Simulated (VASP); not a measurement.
# InSe: formation energy of a vacancy on the In site, part 4 of 9

Wanted: what a vacancy on the In site costs in InSe and how the lattice relaxes round it. The start is a cell from a database of measured crystal structures.

VASP 6.6.1, plane waves and PAW; the level of theory is named at each step.

So far. Step 2 (The host at zero pressure): The run ended after 12 ionic steps, 1.932 eV below its first step, once forces and stress met EDIFFG = -0.02.

The database entry behind the starting cell differs from later determinations by our own check (c about 1.7 % long), so it need not match the best structure at ambient conditions.

## 4. The supercell without the defect

Level of this step: PBEsol; plane waves and PAW (In, Se) (VASP).

System of this step: InSe. It takes space group P6_3/mmc (No. 194, hexagonal). The conventional cell has a = 4.029 Å, b = 4.029 Å, c = 17.014 Å, α = 90.00°, β = 90.00°, γ = 120.00°. Nearest to In lie 3 Se at 2.66 Å and 1 In at 2.77 Å. Se has 3 In at 2.66 Å nearest. Farther neighbours and most contacts between anions are not listed.

The same cell, mesh and cutoff without the defect give the energy to subtract and, in a gapped host, the band edges to count from, so that most errors cancel.

Contents of INCAR:

```
SYSTEM = InSe
PREC = Normal
ENCUT = 300
EDIFF = 1E-05
NELM = 120
ISMEAR = 0
SIGMA = 0.05
LREAL = Auto
ALGO = Fast
GGA = PS
NBANDS = 96
LORBIT = 11
LWAVE = .FALSE.
LCHARG = .FALSE.
NCORE = 4
```

Contents of POSCAR:

```
InSe
1.0
    8.0572075960      0.0000000000      0.0000000000
   -4.0286037980      6.9777464618      0.0000000000
    0.0000000000      0.0000000000     17.0140360000
In Se
16 16
Direct
    0.3333333334      0.1666666666      0.8314070554
    0.3333333334      0.6666666666      0.8314070554
    0.8333333334      0.1666666666      0.8314070554
    0.8333333334      0.6666666666      0.8314070554
    0.1666666666      0.3333333334      0.3314070554
    0.1666666666      0.8333333333      0.3314070554
    0.6666666667      0.3333333334      0.3314070554
    0.6666666666      0.8333333333      0.3314070554
    0.3333333334      0.1666666666      0.6685929446
    0.3333333334      0.6666666666      0.6685929446
    0.8333333334      0.1666666666      0.6685929446
    0.8333333334      0.6666666666      0.6685929446
    0.1666666666      0.3333333334      0.1685929446
    0.1666666666      0.8333333333      0.1685929446
    0.6666666667      0.3333333334      0.1685929446
    0.6666666666      0.8333333333      0.1685929446
    0.3333333334      0.1666666666      0.4070062334
    0.3333333334      0.6666666666      0.4070062334
    0.8333333334      0.1666666666      0.4070062334
    0.8333333334      0.6666666666      0.4070062334
    0.1666666666      0.3333333334      0.9070062334
    0.1666666666      0.8333333333      0.9070062334
    0.6666666667      0.3333333334      0.9070062334
    0.6666666666      0.8333333333      0.9070062334
    0.3333333334      0.1666666666      0.0929937666
    0.3333333334      0.6666666666      0.0929937666
    0.8333333334      0.1666666666      0.0929937666
    0.8333333334      0.6666666666      0.0929937666
    0.1666666666      0.3333333334      0.5929937666
    0.1666666666      0.8333333333      0.5929937666
    0.6666666667      0.3333333334      0.5929937666
    0.6666666666      0.8333333333      0.5929937666
```

Contents of KPOINTS:

```
Automatic mesh
0
Gamma
2 2 1
0 0 0
```

PAW data sets: In and Se (PBE family, release 64).

On the command line:

```sh
> mpirun -np 4 vasp_std
```

The log of the run:

```text
[banner, memory and clock lines left out]
running    4 mpi-ranks, on    1 nodes
 distrk:  each k-point on    4 cores,    1 groups
 distr:  one band on    4 cores,    1 groups

 POSCAR found type information on POSCAR InSe
 POSCAR found :  2 types and      32 ions
 [... a notice as in an earlier step ...]

 LDA part: xc-table for (Slater+PW92), standard interpolation
 POSCAR, INCAR and KPOINTS ok, starting setup
 FFT: planning ... GRIDC
 FFT: planning ... GRID_SOFT
 FFT: planning ... GRID
 WAVECAR not read
 entering main loop
       N       E                     dE             d eps       ncg     rms          rms(c)
DAV:   1     0.591034112239E+03    0.59103E+03   -0.37456E+04   384   0.772E+02
DAV:   2    -0.567265152505E+02   -0.64776E+03   -0.61960E+03   464   0.158E+02
DAV:   3    -0.125942469576E+03   -0.69216E+02   -0.68274E+02   472   0.564E+01
DAV:   4    -0.127727755334E+03   -0.17853E+01   -0.17670E+01   456   0.966E+00
DAV:   5    -0.127786317368E+03   -0.58562E-01   -0.58459E-01   472   0.151E+00    0.187E+01
RMM:   6    -0.124282388318E+03    0.35039E+01   -0.51265E+00   388   0.363E+00    0.110E+01
RMM:   7    -0.123897630212E+03    0.38476E+00   -0.53633E+00   408   0.346E+00    0.263E+00
RMM:   8    -0.123718912499E+03    0.17872E+00   -0.12032E+00   401   0.205E+00    0.702E-01
RMM:   9    -0.123693504676E+03    0.25408E-01   -0.10167E-01   423   0.796E-01    0.452E-01
RMM:  10    -0.123695513882E+03   -0.20092E-02   -0.16451E-02   469   0.261E-01    0.244E-01
RMM:  11    -0.123695966101E+03   -0.45222E-03   -0.44474E-03   459   0.145E-01    0.104E-01
RMM:  12    -0.123695886265E+03    0.79837E-04   -0.50720E-04   474   0.543E-02    0.899E-02
RMM:  13    -0.123695729978E+03    0.15629E-03   -0.41902E-04   449   0.399E-02    0.552E-02
RMM:  14    -0.123695755710E+03   -0.25732E-04   -0.48580E-04   480   0.338E-02    0.228E-02
RMM:  15    -0.123695751237E+03    0.44732E-05   -0.47558E-05   411   0.147E-02
   1 F= -.12369575E+03 E0= -.12369575E+03  d E =-.415780E-08
```

Elapsed: 15 s, on 4 MPI ranks of AMD EPYC 7R43, shared host; peak memory 0.57 GiB.

OUTCAR, selected parts (step 4):

```text
  LATTYP: Found a hexagonal cell.
 ALAT       =     8.0572075960
 C/A-ratio  =     2.1116541677

 Found      2 irreducible k-points:

   k-points           NKPTS =      2   k-points in BZ     NKDIM =      2   number of bands    NBANDS=     96

   dimension x,y,z NGX =    36 NGY =   36 NGZ =   72
   dimension x,y,z NGXF=    72 NGYF=   72 NGZF=  144

   ENCUT  =  300.0 eV  22.05 Ry    4.70 a.u.  11.38 11.38 24.03*2*pi/ulx,y,z

   NELECT =     144.0000    total number of electrons

 E-fermi :   2.8179

 k-point     1 :       0.0000    0.0000    0.0000
  band No.  band energies     occupation
    ...
     68       1.4873      2.00000
     69       1.4873      2.00000
     70       1.5665      2.00000
     71       1.5665      2.00000
     72       2.6240      2.00000
     73       3.0118      0.00000
     74       3.8219      0.00000
     75       3.8219      0.00000
     76       3.8219      0.00000
     77       3.8429      0.00000
    ...

 k-point     2 :       0.5000    0.0000    0.0000
  band No.  band energies     occupation
    ...
     68       1.4871      2.00000
     69       1.6727      2.00000
     70       1.6727      2.00000
     71       2.0309      2.00000
     72       2.0309      2.00000
     73       4.5300      0.00000
     74       4.5300      0.00000
     75       4.5510      0.00000
     76       4.5510      0.00000
     77       4.6429      0.00000
    ...

  Total        1.0275993      1.0275993      0.2615019      0.0000000      0.0000000     -0.0000000
  in kB        1.7211840      1.7211840      0.4380043      0.0000000      0.0000000     -0.0000000
  external PRESSURE =       1.2934574 kB  Pullay stress =       0.0000000 kB

  energy-cutoff  :      300.00
  volume of cell :      956.55
      direct lattice vectors                 reciprocal lattice vectors
     8.057207596  0.000000000  0.000000000     0.124112478  0.071656373  0.000000000
    -4.028603798  6.977746462  0.000000000     0.000000000  0.143312745  0.000000000
     0.000000000  0.000000000 17.014036000     0.000000000  0.000000000  0.058775002

 POSITION                                       TOTAL-FORCE (eV/Angst)
 -----------------------------------------------------------------------------------
      2.01430      1.16296     14.14559         0.000000      0.000000      0.005707
      0.00000      4.65183     14.14559         0.000000      0.000000      0.005707
      6.04291      1.16296     14.14559        -0.000000      0.000000      0.005707
      4.02860      4.65183     14.14559         0.000000      0.000000      0.005707
     -0.00000      2.32592      5.63857         0.000000     -0.000000      0.005707
     -2.01430      5.81479      5.63857         0.000000     -0.000000      0.005707
      4.02860      2.32592      5.63857         0.000000     -0.000000      0.005707
      2.01430      5.81479      5.63857         0.000000      0.000000      0.005707
      2.01430      1.16296     11.37546         0.000000     -0.000000     -0.005707
      0.00000      4.65183     11.37546         0.000000     -0.000000     -0.005707
      6.04291      1.16296     11.37546         0.000000     -0.000000     -0.005707
      4.02860      4.65183     11.37546         0.000000      0.000000     -0.005707
     -0.00000      2.32592      2.86845         0.000000     -0.000000     -0.005707
     -2.01430      5.81479      2.86845         0.000000      0.000000     -0.005707
      4.02860      2.32592      2.86845         0.000000     -0.000000     -0.005707
      2.01430      5.81479      2.86845         0.000000     -0.000000     -0.005707
      2.01430      1.16296      6.92482        -0.000000     -0.000000      0.003299
      0.00000      4.65183      6.92482         0.000000     -0.000000      0.003299
      6.04291      1.16296      6.92482        -0.000000     -0.000000      0.003299
      4.02860      4.65183      6.92482        -0.000000     -0.000000      0.003299
     -0.00000      2.32592     15.43184         0.000000      0.000000      0.003299
     -2.01430      5.81479     15.43184         0.000000      0.000000      0.003299
      4.02860      2.32592     15.43184        -0.000000      0.000000      0.003299
      2.01430      5.81479     15.43184         0.000000      0.000000      0.003299
      2.01430      1.16296      1.58220        -0.000000     -0.000000     -0.003299
      0.00000      4.65183      1.58220        -0.000000     -0.000000     -0.003299
      6.04291      1.16296      1.58220        -0.000000     -0.000000     -0.003299
      4.02860      4.65183      1.58220        -0.000000     -0.000000     -0.003299
     -0.00000      2.32592     10.08922         0.000000      0.000000     -0.003299
     -2.01430      5.81479     10.08922         0.000000      0.000000     -0.003299
      4.02860      2.32592     10.08922         0.000000      0.000000     -0.003299
      2.01430      5.81479     10.08922         0.000000      0.000000     -0.003299
 -----------------------------------------------------------------------------------
    total drift:                               -0.000001      0.000001      0.000001

  FREE ENERGIE OF THE ION-ELECTRON SYSTEM (eV)
  ---------------------------------------------------
  free  energy   TOTEN  =      -123.6957512373 eV

  energy  without entropy=     -123.6957512332  energy(sigma->0) =     -123.69575124

 total charge
# of ion       s       p       d       tot
------------------------------------------
    1        1.211   1.283   0.180   2.673
    2        1.211   1.283   0.180   2.673
    3        1.211   1.283   0.180   2.673
    4        1.211   1.283   0.180   2.673
    5        1.211   1.283   0.180   2.673
    6        1.211   1.283   0.180   2.673
    7        1.211   1.283   0.180   2.673
    8        1.211   1.283   0.180   2.673
    9        1.211   1.283   0.180   2.673
   10        1.211   1.283   0.180   2.673
   11        1.211   1.283   0.180   2.673
   12        1.211   1.283   0.180   2.673
   13        1.211   1.283   0.180   2.673
   14        1.211   1.283   0.180   2.673
   15        1.211   1.283   0.180   2.673
   16        1.211   1.283   0.180   2.673
   17        1.474   2.326   0.019   3.818
   18        1.474   2.326   0.019   3.818
   19        1.474   2.326   0.019   3.818
   20        1.474   2.326   0.019   3.818
   21        1.474   2.326   0.019   3.818
   22        1.474   2.326   0.019   3.818
   23        1.474   2.326   0.019   3.818
   24        1.474   2.326   0.019   3.818
   25        1.474   2.326   0.019   3.818
   26        1.474   2.326   0.019   3.818
   27        1.474   2.326   0.019   3.818
   28        1.474   2.326   0.019   3.818
   29        1.474   2.326   0.019   3.818
   30        1.474   2.326   0.019   3.818
   31        1.474   2.326   0.019   3.818
   32        1.474   2.326   0.019   3.818
--------------------------------------------------
tot         42.955  57.734   3.179 103.868

[... 2 parts as in an earlier step ...]

[... 3 further parts left out ...]
```

This step gave:

| Quantity | Value |
| --- | --- |
| electronic cycles | 15 |
| electrons | 144 |
| free energy (TOTEN) | -123.6958 eV |
| Fermi energy | 2.818 eV |
| gap on the k-mesh | 0.3878 eV |

No direct gap is given, since this cell folds other wave vectors onto the zone centre.

The perfect cell has a gap of 0.39 eV on this mesh, with its valence-band top at 2.624 eV, and charged states follow.

## 5. Reference In

This step: PBEsol; plane waves and PAW (In) (VASP 6.6.1).

System of this step: In. It takes space group I4/mmm (No. 139, tetragonal). The conventional cell has a = 3.246 Å, b = 3.246 Å, c = 4.939 Å, α = 90.00°, β = 90.00°, γ = 90.00°. Nearest to In lie 12 In at 3.25 to 3.37 Å.

The reference for In is its crystal, relaxed at the cutoff of the large cell.

Contents of INCAR:

```
SYSTEM = In
PREC = Normal
ENCUT = 300
EDIFF = 1E-05
NELM = 120
ISMEAR = 1
SIGMA = 0.1
LREAL = Auto
ALGO = Fast
GGA = PS
NBANDS = 7
LORBIT = 11
LWAVE = .FALSE.
LCHARG = .FALSE.
KPAR = 4
IBRION = 2
NSW = 25
ISIF = 3
EDIFFG = -0.02
POTIM = 0.4
```

Contents of POSCAR:

```
In
1.0
   -1.6228100628      1.6228100628      2.4694200000
    1.6228100628     -1.6228100628      2.4694200000
    1.6228100628      1.6228100628     -2.4694200000
In
1
Direct
    0.0000000000      0.0000000000      0.0000000000
```

Contents of KPOINTS:

```
Automatic mesh
0
Gamma
11 11 11
0 0 0
```

The projector-augmented-wave data sets are In (PBE family, release 64).

On the command line:

```sh
> mpirun -np 4 vasp_std
```

The log of the run:

```text
[banner, memory and clock lines left out]
running    4 mpi-ranks, on    1 nodes
 distrk:  each k-point on    1 cores,    4 groups
 distr:  one band on    1 cores,    1 groups

 POSCAR found type information on POSCAR In
 POSCAR found :  1 types and       1 ions
|                                                                             |
|               ----> ADVICE to this user running VASP <----                  |
|                                                                             |
|     You have a (more or less) 'small supercell' and for smaller cells       |
|     it is recommended to use the reciprocal-space projection scheme!        |
|     The real-space optimization is not efficient for small cells and it     |
|     is also less accurate ...                                               |
|     Therefore, set LREAL=.FALSE. in the INCAR file.                         |
|                                                                             |

 [... a notice as in an earlier step ...]

 LDA part: xc-table for (Slater+PW92), standard interpolation
 POSCAR, INCAR and KPOINTS ok, starting setup
 FFT: planning ... GRIDC
 FFT: planning ... GRID_SOFT
 FFT: planning ... GRID
 WAVECAR not read
 entering main loop
       N       E                     dE             d eps       ncg     rms          rms(c)
DAV:   1    -0.142128064504E+01   -0.14213E+01   -0.60446E+02  1848   0.155E+02
DAV:   2    -0.299023401461E+01   -0.15690E+01   -0.14961E+01  2324   0.177E+01
DAV:   3    -0.300044565329E+01   -0.10212E-01   -0.10210E-01  2226   0.153E+00
DAV:   4    -0.300045449044E+01   -0.88371E-05   -0.88370E-05  2744   0.497E-02
DAV:   5    -0.300045449301E+01   -0.25741E-08   -0.28106E-08  2233   0.578E-04    0.251E+00
RMM:   6    -0.298198090075E+01    0.18474E-01   -0.16624E-03  1764   0.173E-01    0.144E+00
RMM:   7    -0.296931476267E+01    0.12666E-01   -0.68286E-03  1846   0.344E-01    0.182E-01
RMM:   8    -0.296942330643E+01   -0.10854E-03   -0.31263E-04  1764   0.879E-02    0.615E-02
RMM:   9    -0.296941454730E+01    0.87591E-05   -0.60444E-05  1741   0.371E-02
   1 F= -.29694145E+01 E0= -.29694625E+01  d E =-.296941E+01
 curvature:   0.00 expect dE= 0.000E+00 dE for cont linesearch  0.000E+00
 trial: gam= 0.00000 g(F)=  0.115E-64 g(S)=  0.716E-03 ort = 0.000E+00 (trialstep = 0.100E+01)
 search vector abs. value=  0.716E-03
 bond charge predicted
       N       E                     dE             d eps       ncg     rms          rms(c)
DAV:   1    -0.297000734691E+01   -0.58404E-03   -0.46597E-03  2548   0.221E-01    0.656E-02
RMM:   2    -0.296995259508E+01    0.54752E-04   -0.45905E-05  1685   0.408E-02    0.366E-02
RMM:   3    -0.296991911683E+01    0.33478E-04   -0.33218E-05  1760   0.251E-02    0.974E-03
RMM:   4    -0.296991941607E+01   -0.29924E-06   -0.25922E-06   972   0.915E-03
   2 F= -.29699194E+01 E0= -.29699351E+01  d E =-.504869E-03
[...]
3 F= -.29699818E+01 E0= -.29699711E+01  d E =-.567235E-03
[...]
4 F= -.29699858E+01 E0= -.29699671E+01  d E =-.571248E-03
[...]
5 F= -.29703110E+01 E0= -.29702349E+01  d E =-.325182E-03
[...]
6 F= -.29712276E+01 E0= -.29711622E+01  d E =-.124180E-02
[...]
7 F= -.29713083E+01 E0= -.29712095E+01  d E =-.132249E-02
 curvature:  -1.97 expect dE=-0.145E-03 dE for cont linesearch -0.431E-06
 trial: gam= 0.10974 g(F)=  0.117E-64 g(S)=  0.737E-04 ort =-0.798E-05 (trialstep = 0.211E+01)
 search vector abs. value=  0.755E-04
 bond charge predicted
       N       E                     dE             d eps       ncg     rms          rms(c)
DAV:   1    -0.297139684073E+01   -0.87451E-04   -0.21066E-03  2415   0.144E-01    0.525E-02
RMM:   2    -0.297136258366E+01    0.34257E-04   -0.15989E-05  1404   0.241E-02    0.286E-02
RMM:   3    -0.297134048180E+01    0.22102E-04   -0.18242E-05  1619   0.182E-02    0.726E-03
RMM:   4    -0.297134104362E+01   -0.56181E-06   -0.16480E-06   909   0.720E-03
   8 F= -.29713410E+01 E0= -.29712363E+01  d E =-.327573E-04
 trial-energy change:   -0.000033  1 .order   -0.000040   -0.000154    0.000075
 step:   1.4221(harm=  1.4221)  dis= 0.00000  next Energy=    -2.971360 (dE=-0.518E-04)
 reached required accuracy - stopping structural energy minimisation
```

Run time: 6 s. Hardware: 4 MPI ranks; peak memory 0.33 GiB; 21 s of CPU time.

From OUTCAR (step 5):

```text
   k-points           NKPTS =    126   k-points in BZ     NKDIM =    126   number of bands    NBANDS=      7

   ENCUT  =  300.0 eV  22.05 Ry    4.70 a.u.   4.76  4.76  4.76*2*pi/ulx,y,z

   NELECT =       3.0000    total number of electrons

 E-fermi :   4.9664

 k-point     1 :       0.0000    0.0000    0.0000
  band No.  band energies     occupation
      1      -4.7011      2.00000
      2      15.6533      0.00000
      3      15.6533      0.00000
      4      15.7626      0.00000
      5      16.5429      0.00000
      6      17.8721      0.00000
    ...

  Total       -0.0139992     -0.0139992     -0.0064688      0.0000000      0.0000000      0.0000000
  in kB       -0.8696117     -0.8696117     -0.4018375      0.0000000      0.0000000      0.0000000
  external PRESSURE =      -0.7136870 kB  Pullay stress =       0.0000000 kB

 POSITION                                       TOTAL-FORCE (eV/Angst)
 -----------------------------------------------------------------------------------
      0.00000      0.00000      0.00000        -0.000000     -0.000000     -0.000000
 -----------------------------------------------------------------------------------
    total drift:                               -0.000000      0.000000      0.000000

  FREE ENERGIE OF THE ION-ELECTRON SYSTEM (eV)
  ---------------------------------------------------
  free  energy   TOTEN  =        -2.9713410436 eV

  energy  without entropy=       -2.9710267780  energy(sigma->0) =       -2.97123629

[... 1 part as in an earlier step ...]

[... 15 further parts left out ...]
```

This run has no spin polarisation. Its electron count is odd, so without a moment it is a metal by construction. The k-mesh is coarse for a metal. The run keeps the 16 symmetry operations of its start, so it cannot find a distortion of lower symmetry.

Step by step:

```csv
step,energy less that of the first step (eV),largest force (eV/Å),pressure (GPa),volume (Å³)
1,0.0000,0.0000,-0.43,26.01
2,-0.0005,0.0000,-0.06,25.80
3,-0.0006,0.0000,0.08,25.71
4,-0.0006,0.0000,0.11,25.68
5,-0.0009,0.0000,0.11,25.67
6,-0.0018,0.0000,0.14,25.65
7,-0.0019,0.0000,0.16,25.64
8,-0.0019,0.0000,-0.07,25.79
```

```csv
"conventional cell, symmetrised",before,after,change
a (Å),3.246,3.270,+0.7 %
b (Å),3.246,3.270,+0.7 %
c (Å),4.939,4.825,-2.3 %
volume (Å³/atom),26.01,25.79,-0.8 %
```

Final coordinates:

```xyz
1
Lattice="-1.6348 1.6348 2.4126 1.6348 -1.6348 2.4126 1.6348 1.6348 -2.4126" Properties=species:S:1:pos:R:3 pbc="T T T"
In    0.0000    0.0000    0.0000
```

Numbers from this step:

- electronic cycles: 30
- electrons: 3
- free energy (TOTEN): -2.971 eV
- energy at zero smearing: -2.971 eV
- Fermi energy: 4.966 eV
- labelled metallic, from the levels on this mesh: yes

The run ended after 8 ionic steps, 0.002 eV below its first step, once forces and stress met EDIFFG = -0.02.

Energy at zero smearing: -2.97124 eV.

[end of part 4 of 9]

[Lines on the potential files, build, host, timing and source positions are cut from VASP's logs without a mark.]

[Logs are printed without paths, hosts, clocks, repeated set-up lines and the standing remarks that a program may print on its own settings, such as how far it seeks lower states.]

[Hosts, paths, dates, database ids (printed as entryN), source tags and the programs' standing remarks are cut or masked in the printed files.]

[In band tables of VASP the shares of atoms and orbitals are scaled to a sum of 1 inside the atoms' spheres.]

[Runs that stopped without an error message from VASP are left out.]
